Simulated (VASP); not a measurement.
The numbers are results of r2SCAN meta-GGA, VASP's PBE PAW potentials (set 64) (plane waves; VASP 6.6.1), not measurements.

Input for VASP

### INCAR
```
SYSTEM = SrIF
PREC = Accurate
ENCUT = 520
EDIFF = 1E-6
NELM = 100
ALGO = Normal
LREAL = .FALSE.
LASPH = .TRUE.
ISMEAR = 0
SIGMA = 0.05
METAGGA = R2SCAN
LMIXTAU = .TRUE.
LMAXMIX = 4
LWAVE = .FALSE.
LCHARG = .FALSE.
IBRION = 2
ISIF = 3
NSW = 60
EDIFFG = -0.02
```

**KPOINTS**
```
Automatic mesh
0
Gamma
5 5 3
0 0 0
```

### POSCAR
```
SrIF
1
    4.2249537939     0.0000000000     0.0000000000
    0.0000000000     4.2249537939     0.0000000000
   -0.0000000000     0.0000000000     8.9276985401
Sr I F
2 2 2
Direct
  0.5000000000   0.0000000000   0.1478437221
  0.0000000000   0.5000000000   0.8521562779
  0.5000000000   1.0000000000   0.6733843643
  0.0000000000   0.5000000000   0.3266156357
  0.5000000000   0.5000000000   0.0000000000
  0.0000000000   0.0000000000   0.0000000000
```

POTCAR, in this order: Sr_sv I F (PBE.64 set). Program: vasp_std.

Energy and stress use the plane-wave basis of the starting cell. Unless said otherwise, spin-orbit coupling is left out, though it shifts the bands of the heavy elements here.

### Question
What does the run give for the energy per atom (σ→0), volume per atom, band gap (on the k-mesh)?

### Answer

```json
{
  "energy per atom (σ→0)": "-17.394 eV/atom",
  "band gap (on the k-mesh)": "5.07 eV",
  "volume_per_atom": "27.33 Å³/atom"
}
```

### OSZICAR
```
...
       N       E                     dE             d eps       ncg     rms          rms(c)
DAV:   1    -0.104361630418E+03   -0.18193E-03   -0.15337E-02   672   0.767E-01    0.838E-02
DAV:   2    -0.104361571976E+03    0.58442E-04   -0.50928E-04   728   0.157E-01    0.431E-02
DAV:   3    -0.104361576032E+03   -0.40558E-05   -0.73703E-05   760   0.640E-02    0.194E-02
DAV:   4    -0.104361568522E+03    0.75099E-05   -0.27413E-05   908   0.417E-02    0.737E-03
DAV:   5    -0.104361574487E+03   -0.59654E-05   -0.14583E-05   700   0.342E-02    0.465E-03
DAV:   6    -0.104361574802E+03   -0.31528E-06   -0.55625E-06   700   0.224E-02
   4 F= -.10436157E+03 E0= -.10436157E+03  d E =-.125994E-03
```

The structure comes from a computed database's SrIF entry (P4/nmm); how it stands against other phases isn't given here. This run relaxes it. Symmetry was kept, so distortions that lower it aren't found. The start is the result of an earlier pass.
